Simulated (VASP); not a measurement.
Computed with AM05 GGA, VASP's PBE PAW potentials (set 64) (plane waves; VASP 6.6.1).

The input files of a VASP run:

**INCAR**
```
! general
SYSTEM =ZrSe2
PREC   =Accurate
ENCUT  =520
LREAL  =.False.
LASPH  =.True.

! electronic loop
EDIFF  =1E-7
NELM   =100
ALGO   =Normal   ! blocked Davidson
LMAXMIX=4   ! l cut-off of mixed one-centre charges

! smearing
ISMEAR =-5

! functional
GGA    =AM

! ions
ISIF   =2   ! forces and stress, cell fixed

! output
LWAVE  =.False.
LCHARG =.True.
LORBIT =11
NEDOS  =601

! other
LEFG   =.True.
```

KPOINTS:
```
Regular mesh
0
gamma
8 8 4
0 0 0
```

POSCAR:
```
ZrSe2
1
    1.8750055949    -3.2476051786     0.0000000000
    1.8750055949     3.2476051786    -0.0000000000
    0.0000000000     0.0000000000     6.5126175792
Zr Se
1 2
Direct
  1.0000000000   0.0000000000   0.0000000000
  0.3333330000   0.6666670000   0.2419346903
  0.6666670000   0.3333330000   0.7580653097
```

POTCAR, in this order: Zr_sv Se (PBE.64 set). Program: vasp_std.

### Question
What will the output report for the number of irreducible k-points (NKPTS), largest plane-wave count, number of space-group operations, FFT grid (NGX, NGY, NGZ)?

### Answer

* **number of irreducible k-points (NKPTS)**: 35
* **largest plane-wave count**: 2159
* **number of space-group operations**: 12
* **FFT grid (NGX, NGY, NGZ)**: 28 × 28 × 48

The compound is ZrSe2 in the 1T layered structure. It was relaxed first.
